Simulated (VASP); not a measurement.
Calculation: PBE GGA, VASP's PBE PAW potentials (set 64) (plane waves; VASP).

VASP ran on this input.

### INCAR
```
SYSTEM=TiC(100) slab
PREC=Normal; ENCUT=450; LREAL=.FALSE.
LASPH=.TRUE.
EDIFF=1E-5; NELM=100; NELMIN=4
ALGO=Normal; LMAXMIX=4
ISMEAR=1; SIGMA=0.1
GGA=PE
IBRION=2; NSW=50; ISIF=2
EDIFFG=-0.03
LWAVE=.TRUE.; LCHARG=.FALSE.
DIPOL=0.5 0.5 0.5
LDIPOL=.TRUE.; IDIPOL=3
```

### POSCAR
```
TiC(100) slab
1
    3.0647598429     0.0000000000     0.0000000000
    0.0000000000     3.0647598429    -0.0000000000
   -0.0000000000    -0.0000000000    28.0173141578
Ti C
6 6
Direct
  0.0000000000   0.5000000000   0.3066270000
  0.5000000000   0.0000000000   0.3839760000
  0.0000000000   0.5000000000   0.4613250000
  0.5000000000   0.0000000000   0.5386750000
  0.0000000000   0.5000000000   0.6160240000
  0.5000000000   0.0000000000   0.6933730000
  0.0000000000   0.5000000000   0.3839760000
  0.5000000000   0.0000000000   0.3066270000
  0.0000000000   0.5000000000   0.5386750000
  0.5000000000   0.0000000000   0.4613250000
  0.0000000000   0.5000000000   0.6933730000
  0.5000000000   0.0000000000   0.6160240000
```

### KPOINTS
```
Automatic mesh
0
Gamma
9 9 1
0 0 0
```

POTCAR, in this order: Ti_sv C (PBE.64 set). Program: vasp_std.

Output of the run:

OUTCAR:
```
 ion  position               nearest neighbor table
   1  0.000  0.500  0.307-   7 2.17   8 2.17   8 2.17   8 2.17   8 2.17
   2  0.500  0.000  0.384-   8 2.17  10 2.17   7 2.17   7 2.17   7 2.17   7 2.17
   3  0.000  0.500  0.461-   7 2.17  10 2.17  10 2.17  10 2.17  10 2.17   9 2.17
   4  0.500  0.000  0.539-  12 2.17   9 2.17   9 2.17   9 2.17   9 2.17  10 2.17
   5  0.000  0.500  0.616-  11 2.17   9 2.17  12 2.17  12 2.17  12 2.17  12 2.17
   6  0.500  0.000  0.693-  12 2.17  11 2.17  11 2.17  11 2.17  11 2.17
   7  0.000  0.500  0.384-   1 2.17   3 2.17   2 2.17   2 2.17   2 2.17   2 2.17
   8  0.500  0.000  0.307-   2 2.17   1 2.17   1 2.17   1 2.17   1 2.17
   9  0.000  0.500  0.539-   5 2.17   4 2.17   4 2.17   4 2.17   4 2.17   3 2.17
  10  0.500  0.000  0.461-   2 2.17   3 2.17   3 2.17   3 2.17   3 2.17   4 2.17
  11  0.000  0.500  0.693-   5 2.17   6 2.17   6 2.17   6 2.17   6 2.17
  12  0.500  0.000  0.616-   6 2.17   4 2.17   5 2.17   5 2.17   5 2.17   5 2.17
  LATTYP: Found a simple tetragonal cell.
 ALAT       =     3.0647598429
 C/A-ratio  =     9.1417649649
 Subroutine PRICEL returns:
 Original cell was already a primitive cell.
 Subroutine GETGRP returns: Found 16 space group operations
The static configuration has the point symmetry D_2d.
 The point group associated with its full space group is D_4h.
The dynamic configuration has the point symmetry D_2d.
 Subroutine INISYM returns: Found 16 space group operations
 Subroutine IBZKPT returns following result:
 Found     15 irreducible k-points:
...
```

### OSZICAR
```
       N       E                     dE             d eps       ncg     rms          rms(c)
DAV:   1     0.127122673512E+04    0.12712E+04   -0.46831E+04  1846   0.164E+03
DAV:   2     0.704529452892E+02   -0.12008E+04   -0.11706E+04  1850   0.538E+02
DAV:   3    -0.119612086877E+03   -0.19007E+03   -0.18494E+03  2637   0.191E+02
DAV:   4    -0.144136337114E+03   -0.24524E+02   -0.24424E+02  2572   0.617E+01
DAV:   5    -0.146211204247E+03   -0.20749E+01   -0.20743E+01  2660   0.172E+01    0.451E+01
DAV:   6    -0.114321761202E+03    0.31889E+02   -0.34297E+02  2390   0.907E+01    0.174E+01
DAV:   7    -0.110676393330E+03    0.36454E+01   -0.66764E+01  2316   0.376E+01    0.101E+01
DAV:   8    -0.110418114489E+03    0.25828E+00   -0.66043E+00  2348   0.148E+01    0.478E+00
DAV:   9    -0.110415212425E+03    0.29021E-02   -0.41269E+00  2468   0.139E+01    0.282E+00
DAV:  10    -0.110208891905E+03    0.20632E+00   -0.14229E+00  2462   0.855E+00    0.116E+00
DAV:  11    -0.110202312933E+03    0.65790E-02   -0.32511E-01  2440   0.454E+00    0.885E-01
DAV:  12    -0.110196659527E+03    0.56534E-02   -0.11869E-01  2483   0.235E+00    0.418E-01
DAV:  13    -0.110193335992E+03    0.33235E-02   -0.23023E-02  2444   0.124E+00    0.240E-01
DAV:  14    -0.110193030498E+03    0.30549E-03   -0.12117E-02  2419   0.907E-01    0.106E-01
DAV:  15    -0.110192765705E+03    0.26479E-03   -0.24562E-03  2411   0.400E-01    0.635E-02
DAV:  16    -0.110193260596E+03   -0.49489E-03   -0.16415E-03  2208   0.244E-01    0.508E-02
DAV:  17    -0.110193686106E+03   -0.42551E-03   -0.49571E-04  2332   0.139E-01    0.243E-02
DAV:  18    -0.110194169009E+03   -0.48290E-03   -0.18792E-04  1923   0.565E-02    0.230E-02
DAV:  19    -0.110194353915E+03   -0.18491E-03   -0.10660E-04  1948   0.556E-02    0.105E-02
DAV:  20    -0.110194503321E+03   -0.14941E-03   -0.18330E-05  1433   0.248E-02    0.731E-03
DAV:  21    -0.110194561030E+03   -0.57709E-04   -0.48648E-05  1460   0.318E-02    0.494E-03
DAV:  22    -0.110194608960E+03   -0.47931E-04   -0.51330E-06  1314   0.144E-02    0.392E-03
DAV:  23    -0.110194670720E+03   -0.61760E-04   -0.65276E-06  1337   0.145E-02    0.271E-03
DAV:  24    -0.110194723335E+03   -0.52614E-04   -0.64786E-06  1367   0.865E-03    0.232E-03
DAV:  25    -0.110194749031E+03   -0.25696E-04   -0.23543E-06  1302   0.588E-03    0.144E-03
DAV:  26    -0.110194757508E+03   -0.84771E-05   -0.72016E-07  1262   0.437E-03
   1 F= -.11019476E+03 E0= -.11019505E+03  d E =-.110195E+03
       N       E                     dE             d eps       ncg     rms          rms(c)
DAV:   1    -0.109677622030E+03    0.51713E+00   -0.53071E+01  1999   0.757E+01    0.218E+00
DAV:   2    -0.110359708712E+03   -0.68209E+00   -0.78688E+00  2081   0.153E+01    0.155E+00
DAV:   3    -0.110366551982E+03   -0.68433E-02   -0.56397E-01  2509   0.638E+00    0.803E-01
DAV:   4    -0.110363222913E+03    0.33291E-02   -0.96530E-02  2418   0.422E+00    0.557E-01
DAV:   5    -0.110358728592E+03    0.44943E-02   -0.34256E-02  2445   0.210E+00    0.199E-01
DAV:   6    -0.110359608320E+03   -0.87973E-03   -0.10748E-02  2307   0.921E-01    0.937E-02
DAV:   7    -0.110359609854E+03   -0.15345E-05   -0.19802E-03  2546   0.477E-01    0.489E-02
DAV:   8    -0.110359639882E+03   -0.30028E-04   -0.36782E-04  2450   0.166E-01    0.231E-02
DAV:   9    -0.110359689662E+03   -0.49780E-04   -0.11710E-04  2291   0.105E-01    0.135E-02
DAV:  10    -0.110359735263E+03   -0.45601E-04   -0.55876E-05  1939   0.642E-02    0.589E-03
DAV:  11    -0.110359773884E+03   -0.38620E-04   -0.85286E-06  1289   0.238E-02    0.348E-03
DAV:  12    -0.110359829589E+03   -0.55706E-04   -0.16329E-05  1369   0.154E-02    0.451E-03
DAV:  13    -0.110359852035E+03   -0.22446E-04   -0.43558E-06  1241   0.144E-02    0.234E-03
DAV:  14    -0.110359857686E+03   -0.56511E-05   -0.14381E-06  1086   0.582E-03
   2 F= -.11035986E+03 E0= -.11035882E+03  d E =-.165100E+00
       N       E                     dE             d eps       ncg     rms          rms(c)
DAV:   1    -0.110358789284E+03    0.10628E-02   -0.10410E-01  1977   0.342E+00    0.965E-02
DAV:   2    -0.110360224588E+03   -0.14353E-02   -0.16646E-02  2040   0.686E-01    0.785E-02
DAV:   3    -0.110360248284E+03   -0.23696E-04   -0.12171E-03  2495   0.354E-01    0.416E-02
DAV:   4    -0.110360245637E+03    0.26469E-05   -0.20820E-04  2291   0.180E-01    0.306E-02
DAV:   5    -0.110360233248E+03    0.12389E-04   -0.93503E-05  2178   0.133E-01    0.906E-03
DAV:   6    -0.110360235414E+03   -0.21668E-05   -0.23397E-05  1479   0.462E-02
   3 F= -.11036024E+03 E0= -.11035923E+03  d E =-.165478E+00
       N       E                     dE             d eps       ncg     rms          rms(c)
DAV:   1    -0.110361565196E+03   -0.13319E-02   -0.53901E-01  1754   0.493E+00    0.139E-01
DAV:   2    -0.110363496512E+03   -0.19313E-02   -0.25652E-02  2243   0.103E+00    0.132E-01
DAV:   3    -0.110363334169E+03    0.16234E-03   -0.29552E-03  2466   0.585E-01    0.722E-02
DAV:   4    -0.110363250132E+03    0.84037E-04   -0.80618E-04  2352   0.286E-01    0.441E-02
DAV:   5    -0.110363234898E+03    0.15234E-04   -0.27005E-04  2162   0.174E-01    0.128E-02
DAV:   6    -0.110363235833E+03   -0.93534E-06   -0.54149E-05  2066   0.739E-02
   4 F= -.11036324E+03 E0= -.11036222E+03  d E =-.300042E-02
       N       E                     dE             d eps       ncg     rms          rms(c)
DAV:   1    -0.110363206760E+03    0.28138E-04   -0.11626E-01  1757   0.230E+00    0.659E-02
DAV:   2    -0.110363627332E+03   -0.42057E-03   -0.55986E-03  2259   0.488E-01    0.625E-02
DAV:   3    -0.110363592788E+03    0.34544E-04   -0.67676E-04  2427   0.281E-01    0.347E-02
DAV:   4    -0.110363574928E+03    0.17860E-04   -0.17608E-04  2192   0.134E-01    0.205E-02
DAV:   5    -0.110363573261E+03    0.16668E-05   -0.57123E-05  1947   0.799E-02
   5 F= -.11036357E+03 E0= -.11036256E+03  d E =-.333785E-02
       N       E                     dE             d eps       ncg     rms          rms(c)
DAV:   1    -0.110362414799E+03    0.11601E-02   -0.66664E-02  1982   0.343E+00    0.820E-02
DAV:   2    -0.110363750401E+03   -0.13356E-02   -0.15359E-02  1731   0.649E-01    0.439E-02
DAV:   3    -0.110363791447E+03   -0.41046E-04   -0.71783E-04  2370   0.170E-01    0.256E-02
DAV:   4    -0.110363800574E+03   -0.91272E-05   -0.72901E-05  2043   0.103E-01
   6 F= -.11036380E+03 E0= -.11036278E+03  d E =-.227313E-03
```

File OUTCAR:
```
------------------------ aborting loop because EDIFF is reached ----------------------------------------
  FORCE on cell =-STRESS in cart. coord.  units (eV):
  Direction    XX          YY          ZZ          XY          YZ          ZX
  --------------------------------------------------------------------------------------
  Total       -4.7244225     -4.7244225     -0.9548875      0.0000000      0.0000000      0.0000000
  in kB      -28.7633800    -28.7633800     -5.8135763      0.0000000      0.0000000      0.0000000
  external PRESSURE =     -21.1134454 kB  Pullay stress =       0.0000000 kB
  volume of cell :      263.16
      direct lattice vectors                 reciprocal lattice vectors
     3.064759843  0.000000000  0.000000000     0.326289840  0.000000000  0.000000000
     0.000000000  3.064759843  0.000000000     0.000000000  0.326289840  0.000000000
     0.000000000  0.000000000 28.017314158     0.000000000  0.000000000  0.035692215
 POSITION                                       TOTAL-FORCE (eV/Angst)
 -----------------------------------------------------------------------------------
      0.00000      1.53238      8.66106         0.000000     -0.000000      0.009637
      1.53238      0.00000     10.77487        -0.000000      0.000000      0.012126
      0.00000      1.53238     12.92667         0.000000      0.000000      0.014756
      1.53238      0.00000     15.09065         0.000000      0.000000     -0.014756
      3.06476      1.53238     17.24244         0.000000      0.000000     -0.012126
      1.53238      3.06476     19.35625        -0.000000     -0.000000     -0.009637
      3.06476      1.53238     10.74121         0.000000      0.000000      0.016705
      1.53238      3.06476      8.53938         0.000000      0.000000      0.013013
      0.00000      1.53238     15.10577         0.000000      0.000000     -0.018233
      1.53238      3.06476     12.91155         0.000000     -0.000000      0.018233
      0.00000      1.53238     19.47793         0.000000     -0.000000     -0.013013
      1.53238      0.00000     17.27610         0.000000      0.000000     -0.016705
 -----------------------------------------------------------------------------------
    total drift:                                0.000000      0.000000      0.000000
  FREE ENERGIE OF THE ION-ELECTRON SYSTEM (eV)
  ---------------------------------------------------
  free  energy   TOTEN  =      -110.3638005742 eV

  energy  without entropy=     -110.3607400020  energy(sigma->0) =     -110.36278038

 reached required accuracy - stopping structural energy minimisation
```
(Selected blocks of OUTCAR.)

### CONTCAR
```
TiC(100) slab
   1.00000000000000
     3.0647598429000000    0.0000000000000000    0.0000000000000000
     0.0000000000000000    3.0647598429000000    0.0000000000000000
     0.0000000000000000    0.0000000000000000   28.0173141578000013
  Ti              C
     6     6
Direct
     0.0000000000000000    0.5000000000000000    0.3091325415845768
     0.5000000000000000    0.0000000000000000    0.3845789994119305
     0.0000000000000000    0.5000000000000000    0.4613813894948164
     0.5000000000000000    0.0000000000000000    0.5386186105051834
     1.0000000000000000    0.5000000000000000    0.6154210005880695
     0.5000000000000000    1.0000000000000000    0.6908674584154232
     1.0000000000000000    0.5000000000000000    0.3833777534700284
     0.5000000000000000    1.0000000000000000    0.3047894524326324
     0.0000000000000000    0.5000000000000000    0.5391583593935293
     0.5000000000000000    1.0000000000000000    0.4608416406064707
     0.0000000000000000    0.5000000000000000    0.6952105475673677
     0.5000000000000000    0.0000000000000000    0.6166222465299716
```

File OUTCAR:
```
 val. band max:        1.9813555127   @ k =   0.4444   0.4444   0.0000

 cond. band min:       2.0083097341   @ k =   0.2222   0.2222   0.0000


 Fermi energy:         1.9868406680

 k-point     1 :       0.0000    0.0000    0.0000
  band No.  band energies     occupation
      1     -54.6674      2.00000
      2     -54.6293      2.00000
      3     -54.5883      2.00000
      4     -54.5784      2.00000
      5     -54.4624      2.00000
      6     -54.4624      2.00000
      7     -31.1053      2.00000
      8     -31.0401      2.00000
      9     -30.9745      2.00000
     10     -30.8750      2.00000
     11     -30.8529      2.00000
     12     -30.8529      2.00000
     13     -30.7997      2.00000
     14     -30.7997      2.00000
     15     -30.7518      2.00000
     16     -30.7436      2.00000
     17     -30.7436      2.00000
     18     -30.7133      2.00000
     19     -30.7133      2.00000
     20     -30.7016      2.00000
     21     -30.5167      2.00000
     22     -30.5167      2.00000
     23     -30.5167      2.00000
     24     -30.5167      2.00000
     25     -10.2272      2.00000
     26      -9.6810      2.00000
     27      -8.9958      2.00000
     28      -8.4250      2.00000
     29      -8.0243      2.00000
     30      -8.0210      2.00000
     31      -1.7091      2.00000
     32      -1.6065      2.00000
     33      -0.9508      2.00000
     34      -0.2638      2.00000
     35       0.4208      2.00000
     36       0.4616      2.00000
     37       0.7654      2.00000
     38       1.2762      2.00000
     39       1.5770      2.00000
     40       1.6277      2.00000
     41       1.6277      2.00000
     42       1.6778      2.00011
     43       1.6778      2.00011
     44       1.8411      2.05898
     45       1.8411      2.05898
     46       1.8446      2.06187
     47       2.0591      0.06468
     48       2.0591      0.06468
     49       2.3584     -0.00000
     50       2.5150     -0.00000
     51       2.5150     -0.00000
...
```

At this cut-off the stress carries a Pulay error, which pulls relaxed volumes low.

The cell is a thin slab with vacuum, built from TiC (rock salt): (100) face.
